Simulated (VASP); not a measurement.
OSZICAR of a VASP run on ZrN (rock salt):

OSZICAR:
```
       N       E                     dE             d eps       ncg     rms          rms(c)
DAV:   1     0.126101339107E+03    0.12610E+03   -0.96473E+03  2504   0.142E+03
DAV:   2    -0.193119158385E+02   -0.14541E+03   -0.13752E+03  2948   0.366E+02
DAV:   3    -0.255889696170E+02   -0.62771E+01   -0.61929E+01  3432   0.725E+01
DAV:   4    -0.258202014241E+02   -0.23123E+00   -0.23088E+00  3316   0.128E+01
DAV:   5    -0.258264415662E+02   -0.62401E-02   -0.62398E-02  3452   0.169E+00    0.259E+01
DAV:   6    -0.225249592648E+02    0.33015E+01   -0.17247E+01  2844   0.342E+01    0.114E+01
DAV:   7    -0.224228755630E+02    0.10208E+00   -0.99988E-01  3224   0.834E+00    0.763E+00
DAV:   8    -0.223972535724E+02    0.25622E-01   -0.15560E-01  2836   0.371E+00    0.961E-01
DAV:   9    -0.223943140188E+02    0.29396E-02   -0.31421E-02  3268   0.125E+00    0.391E-01
DAV:  10    -0.223941665614E+02    0.14746E-03   -0.31199E-03  2824   0.665E-01    0.228E-01
DAV:  11    -0.223941384461E+02    0.28115E-04   -0.24794E-04  2780   0.203E-01    0.539E-02
DAV:  12    -0.223941340320E+02    0.44141E-05   -0.90763E-06  3336   0.353E-02    0.447E-03
DAV:  13    -0.223941339853E+02    0.46688E-07   -0.49522E-07  2992   0.846E-03
   1 F= -.22394134E+02 E0= -.22393801E+02  d E =-.998903E-03
```

Which electronic solver shows in the log?

It is blocked Davidson (ALGO = Normal, or the opening steps of other solvers). The INCAR had ALGO = Normal.

Can the final energy be trusted as converged?

The calculation finished and met its thresholds. It stopped with EDIFF = 1E-7, NELM = 100 (LDA (Ceperley-Alder, Perdew-Zunger), plane waves, VASP's LDA PAW potentials (set 64)).

The compound is ZrN in the rock salt structure. This cell is one point of a volume scan, at 0.97 of the reference volume. The electron count is odd and the run is not spin-polarised, which forces a metal.
